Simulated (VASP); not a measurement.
VASP runs on Li2GePbS4 (space group I-42m) share one base input (PBEsol GGA, plane waves, VASP's PBE PAW potentials (set 64)) and change the settings named in each case.

### KPOINTS
```
Automatic mesh
0
Gamma
5 5 5
0 0 0
```

### POSCAR
```
Li2GePbS4
1
   -3.2852450000     3.2852450000     3.9542950000
    3.2852450000    -3.2852450000     3.9542950000
    3.2852450000     3.2852450000    -3.9542950000
Li Ge Pb S
2 1 1 4
Direct
  0.7500000000   0.2500000000   0.5000000000
  0.2500000000   0.7500000000   0.5000000000
  0.5000000000   0.5000000000   0.0000000000
  0.0000000000   0.0000000000   0.0000000000
  0.4658000000   0.8598200000   0.0000000000
  0.1401800000   0.1401800000   0.6059800000
  0.8598200000   0.4658000000   0.0000000000
  0.5342000000   0.5342000000   0.3940200000
```

### INCAR
```
# general
SYSTEM  = Li2GePbS4
PREC    = Accurate
ENCUT   = 400   # plane-wave cut-off (eV)
LREAL   = F
LASPH   = T

# electronic loop
EDIFF   = 1E-6   # SCF stop (eV)
NELM    = 100
ALGO    = Normal
LMAXMIX = 4

# smearing
ISMEAR  = 0   # Gaussian
SIGMA   = 0.01

# functional
GGA     = PS   # PBEsol

# ions
ISIF    = 2   # forces and stress, cell fixed

# output
LWAVE   = F
LCHARG  = F
```

POTCAR, in this order: Li_sv Ge_d Pb_d S (PBE.64 set). Program: vasp_std.

```tsv
change	E(σ→0) (eV/atom)	pressure (GPa)	largest force (eV/Å)
base run	-4.6332	-2.87	0.104
GGA removed, POTCAR Li_sv Ge_d Pb_d S (LDA.64 set)	-4.8642	(withheld)	(withheld)
GGA_COMPAT = .FALSE., LNONCOLLINEAR = .TRUE., LSORBIT = .TRUE., MAGMOM = 0.0 0.0 0.0 0.0 0.0 0.0 0.0 0.0 0.0 0.0 0.0 0.0 0.0 0.0 0.0 0.0 0.0 0.0 0.0 0.0 0.0 0.0 0.0 0.0, program vasp_ncl	-4.6795	(withheld)	(withheld)
KPOINTS 2×2×2 Γ-centred mesh	-4.6117	-2.58	0.084
```

**Question.** What belongs in the gaps?

**Answer.** 
- GGA removed, POTCAR Li_sv Ge_d Pb_d S (LDA.64 set), pressure (GPa): -4.57
- GGA removed, POTCAR Li_sv Ge_d Pb_d S (LDA.64 set), largest force (eV/Å): 0.151
- GGA_COMPAT = .FALSE., LNONCOLLINEAR = .TRUE., LSORBIT = .TRUE., MAGMOM = 0.0 0.0 0.0 0.0 0.0 0.0 0.0 0.0 0.0 0.0 0.0 0.0 0.0 0.0 0.0 0.0 0.0 0.0 0.0 0.0 0.0 0.0 0.0 0.0, program vasp_ncl, pressure (GPa): -2.86
- GGA_COMPAT = .FALSE., LNONCOLLINEAR = .TRUE., LSORBIT = .TRUE., MAGMOM = 0.0 0.0 0.0 0.0 0.0 0.0 0.0 0.0 0.0 0.0 0.0 0.0 0.0 0.0 0.0 0.0 0.0 0.0 0.0 0.0 0.0 0.0 0.0 0.0, program vasp_ncl, largest force (eV/Å): 0.103

Energies of different potentials or functionals have different zeros.  Unless said otherwise, spin-orbit coupling is left out, though it shifts the bands of the heavy elements here. At 400 eV the pressure can carry a Pulay error.

Left out are runs that ran out of time, are held back, or changed the cell or the kind of run, fixed moments of cells without a moment, rows past the twelfth, gaps on odd meshes, pressures of charged cells and columns that move by less than the noise.

The structure comes from a computed database's Li2GePbS4 entry; how it stands against other phases isn't given here. The cell was not relaxed at this level, forces remain on its atoms.
